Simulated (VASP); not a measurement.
All values below come from LDA (Ceperley-Alder, Perdew-Zunger), VASP's LDA PAW potentials (set 64) (plane waves; VASP 6.6.1).

A VASP calculation is set up with these files.

**POSCAR**
```
HfS2
1
    1.6602572290    -2.8756490295     0.0000000000
    1.6602572290     2.8756490295     0.0000000000
    0.0000000000     0.0000000000     5.1253790813
Hf S
1 2
Direct
  0.0000000000   0.0000000000   0.0000000000
  0.3333330000   0.6666670000   0.2925989196
  0.6666670000   0.3333330000   0.7074010804
```

File KPOINTS:
```
Automatic mesh
0
G
11 11 6
0 0 0
```

**INCAR**
```
# general
SYSTEM   =  HfS2
PREC     =  Accurate
ENCUT    =  500   # plane-wave cut-off (eV)
LREAL    =  .FALSE.
LASPH    =  .TRUE.   # aspherical one-centre terms

# electronic loop
EDIFF    =  1E-6   # SCF stop (eV)
NELM     =  100
ALGO     =  Normal   # blocked Davidson
LMAXMIX  =  6   # l cut-off of mixed one-centre charges

# smearing
ISMEAR   =  1   # Methfessel-Paxton
SIGMA    =  0.1   # width (eV)

# ions
IBRION   =  2
NSW      =  40   # most ionic steps
ISIF     =  3   # ions, shape and volume
EDIFFG   =  -0.02   # ionic stop
PSTRESS  =  300

# output
LWAVE    =  .FALSE.
LCHARG   =  .FALSE.
```

POTCAR, in this order: Hf_pv S (LDA.64 set). Program: vasp_std.

The resulting files:

### OUTCAR
```
 ion  position               nearest neighbor table
   1  0.000  0.000  0.000-   2 2.43   3 2.43   3 2.43   2 2.43   3 2.43   2 2.43
   2  0.333  0.667  0.293-   1 2.43   1 2.43   1 2.43
   3  0.667  0.333  0.707-   1 2.43   1 2.43   1 2.43
  LATTYP: Found a hexagonal cell.
 ALAT       =     3.3205137264
 C/A-ratio  =     1.5435500358
 Subroutine PRICEL returns:
 Original cell was already a primitive cell.
 Subroutine GETGRP returns: Found 12 space group operations
The static configuration has the point symmetry D_3d.
The dynamic configuration has the point symmetry D_3d.
 Subroutine INISYM returns: Found 12 space group operations
 Subroutine IBZKPT returns following result:
 Found     84 irreducible k-points:

 Following reciprocal coordinates:
            Coordinates               Weight
  0.000000  0.000000  0.000000      1.000000
  0.090909 -0.000000  0.000000      6.000000
  0.181818 -0.000000  0.000000      6.000000
  0.272727  0.000000  0.000000      6.000000
  0.363636 -0.000000  0.000000      6.000000
  0.454545 -0.000000  0.000000      6.000000
  0.090909  0.090909  0.000000      6.000000
...
```

### OSZICAR
```
...
       N       E                     dE             d eps       ncg     rms          rms(c)
DAV:   1    -0.242539474184E+02   -0.56927E-02   -0.43830E+01  2835   0.538E+01    0.245E+01
DAV:   2    -0.230615167462E+02    0.11924E+01   -0.24769E+00  3010   0.114E+01    0.877E+00
DAV:   3    -0.226676153221E+02    0.39390E+00   -0.82835E-01  3059   0.717E+00    0.547E+00
DAV:   4    -0.226535645596E+02    0.14051E-01   -0.40496E-02  3493   0.163E+00    0.528E+00
DAV:   5    -0.226489428852E+02    0.46217E-02   -0.39990E-03  3150   0.397E-01    0.191E+00
DAV:   6    -0.226457239162E+02    0.32190E-02   -0.64894E-03  3283   0.636E-01    0.864E-01
DAV:   7    -0.226457182466E+02    0.56695E-05   -0.32319E-04  3171   0.145E-01    0.426E-01
DAV:   8    -0.226456938862E+02    0.24360E-04   -0.18562E-04  3292   0.103E-01    0.218E-01
DAV:   9    -0.226456884919E+02    0.53943E-05   -0.21108E-05  3151   0.354E-02    0.260E-02
DAV:  10    -0.226456885106E+02   -0.18715E-07   -0.45710E-07  2191   0.522E-03
   2 F= -.14762809E+02 E0= -.14762715E+02  d E =0.321597E+00
       N       E                     dE             d eps       ncg     rms          rms(c)
DAV:   1    -0.246809916362E+02   -0.20353E+01   -0.20692E+01  2968   0.366E+01    0.182E+01
DAV:   2    -0.241298716672E+02    0.55112E+00   -0.13503E+00  2877   0.814E+00    0.593E+00
DAV:   3    -0.239387628916E+02    0.19111E+00   -0.35625E-01  3052   0.453E+00    0.362E+00
DAV:   4    -0.239239294904E+02    0.14833E-01   -0.44682E-02  3472   0.163E+00    0.303E+00
DAV:   5    -0.239238420824E+02    0.87408E-04   -0.86477E-04  3143   0.220E-01    0.297E+00
DAV:   6    -0.239225166131E+02    0.13255E-02   -0.34770E-03  3209   0.309E-01    0.423E-01
DAV:   7    -0.239223959257E+02    0.12069E-03   -0.53930E-04  3318   0.138E-01    0.982E-01
DAV:   8    -0.239223764084E+02    0.19517E-04   -0.60977E-05  3157   0.420E-02    0.631E-01
DAV:   9    -0.239223674958E+02    0.89127E-05   -0.16483E-05  3227   0.216E-02    0.344E-01
DAV:  10    -0.239223632084E+02    0.42874E-05   -0.32572E-05  3157   0.354E-02    0.116E-01
DAV:  11    -0.239223633585E+02   -0.15008E-06   -0.22865E-06  2555   0.116E-02
   3 F= -.15154838E+02 E0= -.15154801E+02  d E =-.704316E-01
       N       E                     dE             d eps       ncg     rms          rms(c)
DAV:   1    -0.239093267308E+02    0.13036E-01   -0.43748E-03  2919   0.526E-01    0.218E-01
DAV:   2    -0.239092084958E+02    0.11824E-03   -0.26605E-04  2919   0.115E-01    0.705E-02
DAV:   3    -0.239091696494E+02    0.38846E-04   -0.72586E-05  3108   0.650E-02    0.422E-02
DAV:   4    -0.239091664198E+02    0.32295E-05   -0.80579E-06  3409   0.220E-02    0.391E-02
DAV:   5    -0.239091663075E+02    0.11231E-06   -0.16109E-07  1575   0.309E-03
   4 F= -.15154936E+02 E0= -.15154897E+02  d E =-.705294E-01
       N       E                     dE             d eps       ncg     rms          rms(c)
DAV:   1    -0.238288803046E+02    0.80286E-01   -0.20983E+00  2562   0.923E+00    0.102E+00
DAV:   2    -0.238254979383E+02    0.33824E-02   -0.11740E-01  3521   0.224E+00    0.145E+00
DAV:   3    -0.238234205870E+02    0.20774E-02   -0.22305E-03  2982   0.375E-01    0.101E+00
DAV:   4    -0.238209642837E+02    0.24563E-02   -0.54276E-03  3327   0.547E-01    0.253E-01
DAV:   5    -0.238208986682E+02    0.65616E-04   -0.40604E-04  3577   0.162E-01    0.149E-01
DAV:   6    -0.238208934325E+02    0.52357E-05   -0.21714E-05  3311   0.314E-02    0.353E-02
DAV:   7    -0.238208905727E+02    0.28599E-05   -0.95005E-06  3409   0.210E-02    0.169E-02
DAV:   8    -0.238208904474E+02    0.12523E-06   -0.44709E-07  1806   0.507E-03
   5 F= -.15182729E+02 E0= -.15182599E+02  d E =-.277935E-01
       N       E                     dE             d eps       ncg     rms          rms(c)
DAV:   1    -0.237462572225E+02    0.74633E-01   -0.11236E+00  2562   0.677E+00    0.759E-01
DAV:   2    -0.237444529398E+02    0.18043E-02   -0.63260E-02  3521   0.165E+00    0.110E+00
DAV:   3    -0.237433556708E+02    0.10973E-02   -0.11646E-03  2961   0.271E-01    0.784E-01
DAV:   4    -0.237419947897E+02    0.13609E-02   -0.30613E-03  3277   0.409E-01    0.193E-01
DAV:   5    -0.237419615601E+02    0.33230E-04   -0.23271E-04  3548   0.123E-01    0.110E-01
DAV:   6    -0.237419590943E+02    0.24658E-05   -0.13057E-05  3220   0.239E-02    0.272E-02
DAV:   7    -0.237419577452E+02    0.13491E-05   -0.49108E-06  3276   0.149E-02    0.129E-02
DAV:   8    -0.237419576692E+02    0.75946E-07   -0.24851E-07  1680   0.377E-03
   6 F= -.15188027E+02 E0= -.15188074E+02  d E =-.330912E-01
       N       E                     dE             d eps       ncg     rms          rms(c)
DAV:   1    -0.237499280398E+02   -0.79703E-02   -0.98987E-03  2597   0.636E-01    0.708E-02
DAV:   2    -0.237499134739E+02    0.14566E-04   -0.55227E-04  3535   0.155E-01    0.106E-01
DAV:   3    -0.237499041402E+02    0.93337E-05   -0.98678E-06  2933   0.250E-02    0.773E-02
DAV:   4    -0.237498917441E+02    0.12396E-04   -0.26425E-05  3283   0.379E-02    0.202E-02
DAV:   5    -0.237498912975E+02    0.44655E-06   -0.22371E-06  2430   0.125E-02
   7 F= -.15188082E+02 E0= -.15188112E+02  d E =-.331469E-01
       N       E                     dE             d eps       ncg     rms          rms(c)
DAV:   1    -0.237278383047E+02    0.22053E-01   -0.10885E-01  2548   0.242E+00    0.686E-01
DAV:   2    -0.237261497604E+02    0.16885E-02   -0.94324E-03  3459   0.573E-01    0.166E-01
DAV:   3    -0.237258629388E+02    0.28682E-03   -0.59137E-04  3066   0.178E-01    0.820E-02
DAV:   4    -0.237257676372E+02    0.95302E-04   -0.19512E-04  3423   0.106E-01    0.722E-02
DAV:   5    -0.237257637751E+02    0.38621E-05   -0.78191E-06  3206   0.210E-02    0.624E-02
DAV:   6    -0.237257615543E+02    0.22207E-05   -0.38666E-06  3227   0.132E-02    0.776E-03
DAV:   7    -0.237257615534E+02    0.96907E-09   -0.15398E-07  1547   0.300E-03
   8 F= -.15188670E+02 E0= -.15188763E+02  d E =-.587953E-03
       N       E                     dE             d eps       ncg     rms          rms(c)
DAV:   1    -0.237279998214E+02   -0.22383E-02   -0.87097E-04  2541   0.216E-01    0.635E-02
DAV:   2    -0.237279862394E+02    0.13582E-04   -0.76152E-05  3423   0.516E-02    0.147E-02
DAV:   3    -0.237279838879E+02    0.23515E-05   -0.48127E-06  3003   0.161E-02    0.728E-03
DAV:   4    -0.237279831141E+02    0.77382E-06   -0.14497E-06  2247   0.946E-03
   9 F= -.15188677E+02 E0= -.15188766E+02  d E =-.594131E-03
       N       E                     dE             d eps       ncg     rms          rms(c)
DAV:   1    -0.237553377633E+02   -0.27354E-01   -0.40853E-02  2646   0.160E+00    0.612E-01
DAV:   2    -0.237547611891E+02    0.57657E-03   -0.18586E-03  3129   0.334E-01    0.200E-01
DAV:   3    -0.237545547680E+02    0.20642E-03   -0.35489E-04  3178   0.138E-01    0.105E-01
DAV:   4    -0.237545315318E+02    0.23236E-04   -0.40448E-05  3332   0.490E-02    0.874E-02
DAV:   5    -0.237545284858E+02    0.30460E-05   -0.72547E-06  3340   0.202E-02    0.983E-03
DAV:   6    -0.237545284800E+02    0.58326E-08   -0.65514E-07  1603   0.632E-03
  10 F= -.15188460E+02 E0= -.15188557E+02  d E =0.216612E-03
       N       E                     dE             d eps       ncg     rms          rms(c)
DAV:   1    -0.237373059196E+02    0.17223E-01   -0.18234E-02  2632   0.107E+00    0.406E-01
DAV:   2    -0.237370504467E+02    0.25547E-03   -0.82085E-04  3150   0.223E-01    0.133E-01
DAV:   3    -0.237369588565E+02    0.91590E-04   -0.15653E-04  3157   0.919E-02    0.698E-02
DAV:   4    -0.237369485045E+02    0.10352E-04   -0.17931E-05  3318   0.326E-02    0.580E-02
DAV:   5    -0.237369471375E+02    0.13670E-05   -0.31816E-06  2912   0.135E-02    0.623E-03
DAV:   6    -0.237369471413E+02   -0.38235E-08   -0.31914E-07  1561   0.449E-03
  11 F= -.15188747E+02 E0= -.15188840E+02  d E =-.702279E-04
```

### OUTCAR
```
------------------------ aborting loop because EDIFF is reached ----------------------------------------
  FORCE on cell =-STRESS in cart. coord.  units (eV):
  Direction    XX          YY          ZZ          XY          YZ          ZX
  --------------------------------------------------------------------------------------
  Total        8.5492288      8.5492183      8.5478831     -0.0000000      0.0000000      0.0000000
  in kB      300.0360929    300.0357222    299.9888658     -0.0000000      0.0000000      0.0000000
  external PRESSURE =       0.0202270 kB  Pullay stress =     300.0000000 kB
  volume of cell :       45.65
      direct lattice vectors                 reciprocal lattice vectors
     1.613504397 -2.794669867 -0.000000000     0.309884498 -0.178912009  0.000000000
     1.613504397  2.794669867  0.000000000     0.309884498  0.178912009  0.000000000
    -0.000000000 -0.000000000  5.062130775    -0.000000000 -0.000000000  0.197545272
  FREE ENERGIE OF THE ION-ELECTRON SYSTEM (eV)
  ---------------------------------------------------
  free  energy   TOTEN  =       -23.7369471413 eV

  energy  without entropy=      -23.7372279398  energy(sigma->0) =      -23.73704074
  enthalpy is  TOTEN    =       -15.1887467587 eV   P V=        8.5482003827

 reached required accuracy - stopping structural energy minimisation
```
(Selected blocks of OUTCAR.)

### CONTCAR
```
HfS2
   1.00000000000000
     1.6135043970714613   -2.7946698674006565   -0.0000000000000000
     1.6135043970714613    2.7946698674006565    0.0000000000000000
    -0.0000000000000000   -0.0000000000000000    5.0621307753719078
  Hf              S
     1     2
Direct
     0.0000000000000000    0.0000000000000000    0.0000000000000000
     0.3333330000000032    0.6666669999999968    0.3017608939852859
     0.6666669999999968    0.3333330000000032    0.6982391060147141
```

Energy and stress use the plane-wave basis of the starting cell.

The compound is HfS2 in the 1T layered structure. This run relaxes it under an external pressure of 30 GPa. Symmetry was kept, so distortions that lower it aren't found.
